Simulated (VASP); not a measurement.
Input:

```yaml
crystal:
  lattice:
    - [1.33565, -2.31342, 0.00000]
    - [1.33565, 2.31342, 0.00000]
    - [0.00000, 0.00000, 4.85334]
  atoms:
    - { symbol: Zn, position: [0.33333, 0.66667, 0.25000] }
    - { symbol: Zn, position: [0.66667, 0.33333, 0.75000] }
```

Method: PBE GGA, VASP's PBE PAW potentials (set 64) (plane waves; VASP). Settings: 480 eV cut-off, 14×14×8 Γ-centred mesh, first-order Methfessel-Paxton smearing of 0.10 eV, potentials Zn.

Each row applies one change to this cell, which was relaxed at other settings and keeps the small stress of the first row; at a fixed cut-off the stress holds a Pulay part, so it need not integrate to ΔE exactly. Stress is in GPa, positive when the cell is compressed.

```csv
change,ΔE (meV/atom),σxx,σyy,σzz,"largest shear component, with its sign (GPa)",largest force (eV/Å)
none,0.0,0.64,0.64,0.34,0.00,0.000
isotropic strain of +4.0 %,36.6,-6.39,-6.39,-5.12,0.00,0.000
isotropic strain of -1.5 %,10.4,5.01,5.01,3.62,0.00,0.000
atom 2 (Zn) moved by -0.075 Å along x,0.8,0.68,0.66,0.41,-0.06,0.045
biaxial strain of +1.5 % in the yz plane,1.8,-0.54,-1.80,-2.05,0.00,0.005
biaxial strain of -4.0 % in the xz plane,33.7,12.31,5.25,7.22,0.00,0.007
biaxial strain of -3.0 % in the yz plane,18.8,4.03,8.58,5.24,0.00,0.001
uniaxial strain of +1.0 % along x,-0.2,-0.38,-0.06,-0.27,0.00,0.001
atom 1 (Zn) moved by 0.075 Å along y,0.8,0.59,0.75,0.41,0.00,0.040
```

Failed runs are left out, and for metals the shear rows, which the mesh's noise covers. The same noise also distorts the differences between σxx and σyy and the small forces in the rows of small strain, so elastic constants shouldn't be drawn from them.

The compound is Zn in the hcp structure.
